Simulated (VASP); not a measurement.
Here is the system:

```
RuTi
1.0
    3.04177     0.00000     0.00000
    0.00000     3.04177     0.00000
    0.00000     0.00000     3.04177
Ti Ru
1 1
Direct
  0.50000   0.50000   0.50000
  0.00000   0.00000   0.00000
```

Method: PBE GGA with D3 dispersion (Becke-Johnson damping), VASP's PBE PAW potentials (set 64) (plane waves; VASP 6.6.1). Run with 530 eV cut-off, 11×11×11 Γ-centred mesh, first-order Methfessel-Paxton smearing of 0.10 eV, potentials Ti_sv Ru_pv.

Finite-difference elastic constants of metals are sensitive to mesh and smearing; shear constants can be off by tens of GPa.

Give the elastic stiffness tensor with the ions relaxed (GPa, in the frame of the cell).

```json
[
 {"": "xx", "xx": "434", "yy": "137", "zz": "137", "yz": "0.0", "xz": "0.0", "xy": "0.0"},
 {"": "yy", "xx": "137", "yy": "434", "zz": "137", "yz": "0.0", "xz": "0.0", "xy": "0.0"},
 {"": "zz", "xx": "137", "yy": "137", "zz": "434", "yz": "0.0", "xz": "0.0", "xy": "0.0"},
 {"": "yz", "xx": "0.0", "yy": "0.0", "zz": "0.0", "yz": "95.9", "xz": "0.0", "xy": "0.0"},
 {"": "xz", "xx": "0.0", "yy": "0.0", "zz": "0.0", "yz": "0.0", "xz": "95.9", "xy": "0.0"},
 {"": "xy", "xx": "0.0", "yy": "0.0", "zz": "0.0", "yz": "0.0", "xz": "0.0", "xy": "95.9"}
]
```

Predict the Hill bulk modulus, Hill shear modulus, Young's modulus, Poisson's ratio.

```yaml
hill_bulk_modulus: 236 GPa
hill_shear_modulus: 114 GPa
Young's modulus: 295 GPa
Poisson's ratio: 0.291
```

The structure comes from a measured TiRu entry (Pm-3m) of the Crystallography Open Database, whose conditions weren't checked. It was relaxed first.
